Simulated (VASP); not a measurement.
Input for VASP

**INCAR**
```
SYSTEM = BP
PREC = Accurate
ENCUT = 600
EDIFF = 1E-7
NELM = 100
ALGO = Normal
LREAL = .FALSE.
LASPH = .TRUE.
ISMEAR = 0
SIGMA = 0.05
GGA = PE
LWAVE = .FALSE.
LCHARG = .FALSE.
ISIF = 2
```

KPOINTS:
```
kpoints
0
G
 10 10 10
0 0 0
```

**POSCAR**
```
BP
1
    0.0000000000     2.2731460608     2.2731460608
    2.2276831396     0.0000000000     2.2731460608
    2.2276831396     2.2731460608     0.0000000000
B P
1 1
Direct
  0.0000000000   0.0000000000   0.0000000000
  0.2500000000   0.2500000000   0.2500000000
```

POTCAR, in this order: B P (PBE.64 set). Program: vasp_std.

Question: Write an equivalent input for Quantum ESPRESSO's pw.x.

Answer: One equivalent input (not run):
```
&CONTROL
  calculation = 'scf'
  pseudo_dir = './pseudo'
  outdir = './out'
  tprnfor = .true.
  tstress = .true.
/
&SYSTEM
  ibrav = 0
  nat = 2
  ntyp = 2
  ecutwfc = 76
  occupations = 'smearing'
  smearing = 'gaussian'
  degauss = 0.003675
  input_dft = 'pbe'
/
&ELECTRONS
  conv_thr = 7.3e-09
  electron_maxstep = 100
/
ATOMIC_SPECIES
  B 10.810 B.upf
  P 30.974 P.upf
CELL_PARAMETERS angstrom
     0.0000000    2.2731461    2.2731461
     2.2276831    0.0000000    2.2731461
     2.2276831    2.2731461    0.0000000
ATOMIC_POSITIONS crystal
  B    0.0000000  0.0000000  0.0000000
  P    0.2500000  0.2500000  0.2500000
K_POINTS automatic
  10 10 10 0 0 0
```
What does not carry over: the potentials are each code's own (VASP's PAW set, PseudoDojo norm-conserving files in pw.x), so ENCUT and ecutwfc are chosen apart and not converted; conv_thr bounds pw.x's estimated SCF error, while EDIFF bounds the energy change between steps.

The compound is BP in the zinc blende structure. This cell was strained or had an atom moved on purpose.
